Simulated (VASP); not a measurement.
# CeAl (Pm-3m) in VASP: single point with PBEsol

Aim: the single point of CeAl with PBEsol.

Program: VASP 6.6.1. These are calculated values, not measurements. Logs are shortened: lines on timing, memory, paths and dates and some standing lists are left out, and cuts for length are marked.

**1. The cell of the first run**

It takes space group Pm-3m (No. 221, cubic). Conventional cell: a = 3.620 Å, b = 3.620 Å, c = 3.620 Å, α = 90.00°, β = 90.00°, γ = 90.00°. Within 4.1 Å of Ce (site symmetry m-3m) lie 8 Al at 3.13 Å and 6 Ce at 3.62 Å. Within 4.1 Å of Al (site symmetry m-3m) lie 8 Ce at 3.13 Å and 6 Al at 3.62 Å.

**2. Single point, PBEsol, collinear spin, ferromagnetic start**

POSCAR

```
CeAl
1.0
    3.6196342225      0.0000000000      0.0000000000
    0.0000000000      3.6196342225      0.0000000000
    0.0000000000      0.0000000000      3.6196342225
Ce Al
1 1
Direct
    0.0000000000      0.0000000000      0.0000000000
    0.5000000000      0.5000000000      0.5000000000
```

INCAR.step1

```
PREC = Accurate ; ENCUT = 520
EDIFF = 1E-6 ; ISMEAR = 0
SIGMA = 0.05 ; LREAL = False
LASPH = True ; NELM = 150
ALGO = Normal ; ISIF = 2
LWAVE = False ; LCHARG = True
ISPIN = 2 ; MAGMOM = 0.74 0
LMAXMIX = 6 ; GGA = PS
NBANDS = 18
```

KPOINTS.step1

```
Automatic mesh
0
Gamma
  8 8 8
```

INCAR.step2

```
PREC = Accurate ; ENCUT = 520
EDIFF = 1E-6 ; ISMEAR = -5
SIGMA = 0.05 ; LREAL = False
LASPH = True ; NELM = 150
ALGO = Normal ; ISIF = 2
LWAVE = False ; LCHARG = False
ISPIN = 2 ; MAGMOM = 0.74 0
LORBIT = 10 ; LMAXMIX = 6
GGA = PS ; NBANDS = 18
NEDOS = 2001 ; ICHARG = 11
```

KPOINTS.step2

```
Automatic mesh
0
Gamma
  12 12 12
```

Potentials or basis: VASP PAW PBE potentials, release 64 (Ce, Al).

Launch:

```console
$ cat potpaw_PBE.64/Ce/POTCAR potpaw_PBE.64/Al/POTCAR > POTCAR
$ cp INCAR.step1 INCAR
$ cp KPOINTS.step1 KPOINTS
$ mpirun -np 1 vasp_std > vasp.out
$ cp INCAR.step2 INCAR
$ cp KPOINTS.step2 KPOINTS
$ mpirun -np 1 vasp_std > vasp.out
```

OUTCAR:

```text
PREC = Accurate
   ENCUT = 520
   EDIFF = 1E-6
   ISMEAR = -5
   LREAL = False
   LASPH = True
   NELM = 150
   ISIF = 2
   ISPIN = 2
   LORBIT = 10
   GGA = PS
   ICHARG = 11

 ion  position               nearest neighbor table
   1  0.000  0.000  0.000-   2 3.13   2 3.13   2 3.13   2 3.13   2 3.13   2 3.13   2 3.13   2 3.13

   2  0.500  0.500  0.500-   1 3.13   1 3.13   1 3.13   1 3.13   1 3.13   1 3.13   1 3.13   1 3.13

  LATTYP: Found a simple cubic cell.
 ALAT       =     3.6196342225

  Lattice vectors:

 A1 = (   3.6196342225,   0.0000000000,   0.0000000000)
 A2 = (   0.0000000000,   3.6196342225,   0.0000000000)
 A3 = (   0.0000000000,   0.0000000000,   3.6196342225)

Analysis of symmetry for initial positions (statically):
=====================================================================
 Subroutine PRICEL returns:
 Original cell was already a primitive cell.

 Routine SETGRP: Setting up the symmetry group for a
 simple cubic supercell.

 Subroutine GETGRP returns: Found 48 space group operations
 (whereof 48 operations were pure point group operations)
 out of a pool of 48 trial point group operations.

The static configuration has the point symmetry O_h .

Analysis of symmetry for dynamics (positions and initial velocities):
=====================================================================
 Subroutine PRICEL returns:
 Original cell was already a primitive cell.

 Routine SETGRP: Setting up the symmetry group for a
 simple cubic supercell.

 Subroutine GETGRP returns: Found 48 space group operations
 (whereof 48 operations were pure point group operations)
 out of a pool of 48 trial point group operations.

The dynamic configuration has the point symmetry O_h .

Analysis of structural, dynamic, and magnetic symmetry:
=====================================================================
 Subroutine PRICEL returns:
 Original cell was already a primitive cell.

 Routine SETGRP: Setting up the symmetry group for a
 simple cubic supercell.

 Subroutine GETGRP returns: Found 48 space group operations
 (whereof 48 operations were pure point group operations)
 out of a pool of 48 trial point group operations.

The overall configuration has the point symmetry O_h .

 Subroutine INISYM returns: Found 48 space group operations
 (whereof 48 operations are pure point group operations),
 and found     1 'primitive' translations

----------------------------------------------------------------------------------------

                                     Primitive cell

  volume of cell :      47.4235

  direct lattice vectors                    reciprocal lattice vectors
     3.619634223  0.000000000  0.000000000     0.276271009  0.000000000  0.000000000
     0.000000000  3.619634223  0.000000000     0.000000000  0.276271009  0.000000000
     0.000000000  0.000000000  3.619634223     0.000000000  0.000000000  0.276271009

  length of vectors
     3.619634223  3.619634223  3.619634223     0.276271009  0.276271009  0.276271009

  position of ions in fractional coordinates (direct lattice)
     0.000000000  0.000000000  0.000000000
     0.500000000  0.500000000  0.500000000

  ion indices of the primitive-cell ions
   primitive index   ion index
                 1           1
                 2           2

----------------------------------------------------------------------------------------

 KPOINTS: Automatic mesh

Automatic generation of k-mesh.
 Grid dimensions read from file:
 generate k-points for:   12   12   12

 Generating k-lattice:

  Cartesian coordinates                     Fractional coordinates (reciprocal lattice)
     0.023022584  0.000000000  0.000000000     0.083333333  0.000000000  0.000000000
     0.000000000  0.023022584  0.000000000     0.000000000  0.083333333  0.000000000
     0.000000000  0.000000000  0.023022584     0.000000000  0.000000000  0.083333333

  Length of vectors
     0.023022584  0.023022584  0.023022584

  Shift w.r.t. Gamma in fractional coordinates (k-lattice)
     0.000000000  0.000000000  0.000000000

 TETIRR: Found    854 inequivalent tetrahedra from    10368

 Subroutine IBZKPT returns following result:
 ===========================================

 Found     84 irreducible k-points:

 Following reciprocal coordinates:
            Coordinates               Weight
  0.000000  0.000000  0.000000      1.000000
  0.083333  0.000000  0.000000      6.000000
  0.166667  0.000000  0.000000      6.000000
  0.250000  0.000000  0.000000      6.000000
  0.333333  0.000000  0.000000      6.000000
  0.416667  0.000000  0.000000      6.000000
[... 16 lines left out ...]
  0.333333  0.333333  0.000000     12.000000
  0.416667  0.333333  0.000000     24.000000
 [... further k-points ...]
   k-points           NKPTS =     84   k-points in BZ     NKDIM =     84   number of bands    NBANDS=     18
   number of dos      NEDOS =   2001   number of ions     NIONS =      2
   total plane-waves  NPLWV =  21952
   dimension x,y,z NGX =    28 NGY =   28 NGZ =   28
   dimension x,y,z NGXF=    56 NGYF=   56 NGZF=   56
   ions per type =               1   1
   NGX,Y,Z   is equivalent  to a cutoff of  12.86, 12.86, 12.86 a.u.
   NGXF,Y,Z  is equivalent  to a cutoff of  25.72, 25.72, 25.72 a.u.
 SYSTEM =  unknown system
   PREC   = accura    normal or accurate (medium, high low for compatibility)
   ISTART =      0    job   : 0-new  1-cont  2-samecut
   ICHARG =     11    charge: 1-file 2-atom 10-const
   ISPIN  =      2    spin polarized calculation?
   LNONCOLLINEAR =      F non collinear calculations
   LSORBIT =      F    spin-orbit coupling
   LASPH  =      T    aspherical Exc in radial PAW
   ENCUT  =  520.0 eV  38.22 Ry    6.18 a.u.   6.73  6.73  6.73*2*pi/ulx,y,z
   NELM   =    150;   NELMIN=  2; NELMDL=  0     # of ELM steps
   EDIFF  = 0.1E-05   stopping-criterion for ELM
   LREAL  =      F    real-space projection
   EDIFFG = 0.1E-04   stopping-criterion for IOM
   NSW    =      0    number of steps for IOM
   IBRION =     -1    ionic relax: 0-MD 1-quasi-New 2-CG
   NFREE  =      0    steps in history (QN), initial steepest desc. (CG)
   ISIF   =      2    stress and relaxation
   ISYM   =      2    0-nonsym 1-usesym 2-fastsym
   POTIM  = 0.5000    time-step for ionic-motion
   TEBEG  =    0.0;   TEEND  =   0.0 temperature during run
   PSTRESS=    0.0 pullay stress
   NELECT =      15.0000    total number of electrons
   NUPDOWN=      -1.0000    fix difference up-down
   EMIN   =  10.00;   EMAX   =-10.00  energy-range for DOS
   EFERMI =   0.00;   METHOD = LEGACY
   ISMEAR =    -5;   SIGMA  =   0.05  broadening in eV -4-tet -1-fermi 0-gaus
   EFERMI_NEDOS =   21; number of points for ismear=-14 and -15
   IALGO  =     38    algorithm
   IMIX   =      4    mixing-type and parameters
     AMIX     =   0.40;   BMIX     =  1.00
     AMIX_MAG =   1.60;   BMIX_MAG =  1.00
  volume/ion in A,a.u.               =      23.71       160.01
  Fermi-wavevector in a.u.,A,eV,Ry     =   1.115425  2.107849 16.928015  1.244174
  Thomas-Fermi vector in A             =   2.252030
   LORBIT       =     10    0 simple, 1 ext, 2 COOP (PROOUT), +10 PAW based schemes
   GGA     = PS    functional components
   LHFCALC =     F    Hartree Fock is set to
   AEXX    =    0.0000 exact exchange contribution
   IVDW    =     0    specifies the selected vdW correction
   LEPSILON=     F    determine dielectric tensor
   LRPA    =     F    only Hartree local field effects (RPA)
 spin polarized calculation
 Fermi weights with tetrahedron method with Bloechl corrections
  energy-cutoff  :      520.00
  volume of cell :       47.42
 maximum number of plane-waves:      1328
 NGX is ok and might be reduce to    28

 number of electron      15.0000001 magnetization       0.8327580

 Free energy of the ion-electron system (eV)
  ---------------------------------------------------
  ext. energy  EPLUGINS =         0.00000000
  ---------------------------------------------------
  free energy    TOTEN  =       -11.01835114 eV

  energy without entropy =      -11.01835114  energy(sigma->0) =      -11.01835114

 E-fermi :   7.7384     XC(G=0): -10.5428

 val. band max:        7.7638909579   @ k =   0.3333   0.0833   0.0000
 cond. band min:       7.6629435552   @ k =   0.1667   0.1667   0.1667
 fundamental gap:     -0.1009474027
 Fermi energy:         7.7383661170

 spin component 1

 k-point     1 :       0.0000    0.0000    0.0000
  band No.  band energies     occupation
      1     -27.0365      1.00000
      2      -9.4314      1.00000
      3      -9.4314      1.00000
      4      -9.4314      1.00000
      5       0.6376      1.00000
      6       6.3656      1.00000
[... 10 lines left out ...]
     17      11.9382      0.00000
     18      11.9476      0.00000

 k-point     2 :       0.0833    0.0000    0.0000
  band No.  band energies     occupation
      1     -27.0309      1.00000
      2      -9.5050      1.00000
      3      -9.4248      1.00000
      4      -9.4248      1.00000
      5       0.7615      1.00000
      6       6.4129      1.00000
[... 10 lines left out ...]
     17      11.7313      0.00000
     18      11.9620      0.00000

 k-point     3 :       0.1667    0.0000    0.0000
  band No.  band energies     occupation
      1     -27.0162      1.00000
      2      -9.6994      1.00000
      3      -9.4068      1.00000
      4      -9.4068      1.00000
      5       1.1105      1.00000
      6       6.5067      1.00000
[... 412 lines left out ...]
 k-point    23 :       0.3333    0.3333    0.0000
  band No.  band energies     occupation
      1     -26.9168      1.00000
      2     -10.0801      1.00000
      3     -10.0376      1.00000
      4      -9.2863      1.00000
      5       2.7329      1.00000
      6       5.6439      1.00000
[... 10 lines left out ...]
     17      10.0958      0.00000
     18      13.2686      0.00000

 k-point    24 :       0.4167    0.3333    0.0000
  band No.  band energies     occupation
      1     -26.9023      1.00000
      2     -10.2154      1.00000
      3     -10.0257      1.00000
      4      -9.2688      1.00000
      5       2.7295      1.00000
      6       5.7927      1.00000
[... 10 lines left out ...]
     17      10.0740      0.00000
     18      13.5876      0.00000

 [... further k-points ...]

 spin component 2

 k-point     1 :       0.0000    0.0000    0.0000
  band No.  band energies     occupation
      1     -26.7143      1.00000
      2      -9.1531      1.00000
      3      -9.1531      1.00000
      4      -9.1531      1.00000
      5       0.7460      1.00000
      6       6.5934      1.00000
[... 10 lines left out ...]
     17      12.1034      0.00000
     18      12.1293      0.00000

 k-point     2 :       0.0833    0.0000    0.0000
  band No.  band energies     occupation
      1     -26.7087      1.00000
      2      -9.2275      1.00000
      3      -9.1464      1.00000
      4      -9.1464      1.00000
      5       0.8700      1.00000
      6       6.6418      1.00000
[... 10 lines left out ...]
     17      11.8943      0.00000
     18      12.1701      0.00000

 k-point     3 :       0.1667    0.0000    0.0000
  band No.  band energies     occupation
      1     -26.6939      1.00000
      2      -9.4237      1.00000
      3      -9.1281      1.00000
      4      -9.1281      1.00000
      5       1.2196      1.00000
      6       6.7064      1.00000
[... 412 lines left out ...]
 k-point    23 :       0.3333    0.3333    0.0000
  band No.  band energies     occupation
      1     -26.5935      1.00000
      2      -9.8058      1.00000
      3      -9.7615      1.00000
      4      -9.0057      1.00000
      5       2.8304      1.00000
      6       5.8073      1.00000
[... 10 lines left out ...]
     17      10.2931      0.00000
     18      13.3937      0.00000

 k-point    24 :       0.4167    0.3333    0.0000
  band No.  band energies     occupation
      1     -26.5789      1.00000
      2      -9.9411      1.00000
      3      -9.7496      1.00000
      4      -8.9879      1.00000
      5       2.8259      1.00000
      6       5.9569      1.00000
[... 10 lines left out ...]
     17      10.2739      0.00000
     18      13.7708      0.00000

 [... further k-points ...]
[... 5 lines left out ...]
  --------------------------------------------------------------------------------------
  -------------------------------------------------------------------------------------
  Total        0.0130052      0.0130052      0.0130052      0.0000000     -0.0000000      0.0000000
  in kB        0.4393718      0.4393718      0.4393718      0.0000000     -0.0000000      0.0000000
  external PRESSURE =       0.4393718 kB  Pullay stress =       0.0000000 kB

 VOLUME and BASIS-vectors are now :
 -----------------------------------------------------------------------------
  energy-cutoff  :      520.00
  volume of cell :       47.42
      direct lattice vectors                 reciprocal lattice vectors
     3.619634223  0.000000000  0.000000000     0.276271009  0.000000000  0.000000000
     0.000000000  3.619634223  0.000000000     0.000000000  0.276271009  0.000000000
     0.000000000  0.000000000  3.619634223     0.000000000  0.000000000  0.276271009

 POSITION                                       TOTAL-FORCE (eV/Angst)
 -----------------------------------------------------------------------------------
      0.00000      0.00000      0.00000         0.000000      0.000000      0.000000
      1.80982      1.80982      1.80982         0.000000      0.000000      0.000000
 -----------------------------------------------------------------------------------
    total drift:                               -0.000000     -0.000000     -0.000000

  FREE ENERGIE OF THE ION-ELECTRON SYSTEM (eV)
  ---------------------------------------------------
  free  energy   TOTEN  =       -11.0183511392 eV

  energy  without entropy=      -11.0183511392  energy(sigma->0) =      -11.01835114

 total charge

# of ion       s       p       d       f       tot
--------------------------------------------------
    1        2.051   5.640   1.005   1.005   9.701
    2        0.474   0.340   0.000   0.000   0.814
--------------------------------------------------
tot          2.525   5.980   1.005   1.005  10.515

 magnetization (x)

# of ion       s       p       d       f       tot
--------------------------------------------------
    1        0.007  -0.002   0.084   0.566   0.654
    2       -0.001   0.009   0.000   0.000   0.008
--------------------------------------------------
tot          0.005   0.006   0.084   0.566   0.662
```

Run time: 2.9 min. Hardware: 1 thread of Oxide Virtual Turin-like, shared host; peak memory 0.23 GiB.

What came out:

```
Net moment                                            : 0.83 μB per cell
Site moments                                          : Ce +0.65; Al +0.01 μB
Valence electrons inside the program's atomic spheres : Ce 9.70; Al 0.81
```

Levels at points of the mesh, in eV from the Fermi level:
Spin up:
| k point | band 4 | band 5 | band 6 | band 7 | band 8 | band 9 | band 10 | band 11 | band 12 | band 13 |
| --- | --- | --- | --- | --- | --- | --- | --- | --- | --- | --- |
| (0.00, 0.00, 0.00) | -17.17 | -7.10 | -1.37 | -1.37 | 0.10 | 0.10 | 0.10 | 0.28 | 0.28 | 0.28 |
| (0.50, 0.00, 0.00) | -17.07 | -4.13 | -3.58 | -0.28 | -0.08 | 0.13 | 0.24 | 0.26 | 0.26 | 0.45 |
| (0.50, 0.50, 0.00) | -16.98 | -5.32 | -0.70 | -0.70 | -0.58 | -0.01 | 0.21 | 0.21 | 0.50 | 0.55 |
| (0.50, 0.50, 0.50) | -17.81 | -3.15 | -3.15 | -3.15 | -2.40 | 0.22 | 0.22 | 0.22 | 0.51 | 0.51 |
Spin down:
```
           k point  band 3  band 4  band 5  band 6  band 7  band 8  band 9  band 10  band 11  band 12
(0.00, 0.00, 0.00)  -16.89  -16.89   -6.99   -1.14   -1.14    0.49    0.49     0.49     0.57     0.57
(0.50, 0.00, 0.00)  -16.79  -16.79   -4.04   -3.42   -0.01    0.18    0.57     0.61     0.61     0.61
(0.50, 0.50, 0.00)  -17.68  -16.70   -5.22   -0.53   -0.53   -0.33    0.54     0.64     0.64     0.86
(0.50, 0.50, 0.50)  -17.53  -17.53   -3.03   -3.03   -3.03   -2.25    0.66     0.66     0.66     0.81
```

Caveat: the magnetic or orbital state may not be the lowest; the PAW data sets were made with another functional, which shifts forces and pressure a little; spin-orbit coupling is left out, which moves the levels of the heavy elements; semilocal functionals describe open f shells poorly, which spoils levels, moments and volumes. The state reached can hang on the start; a lower one may exist.
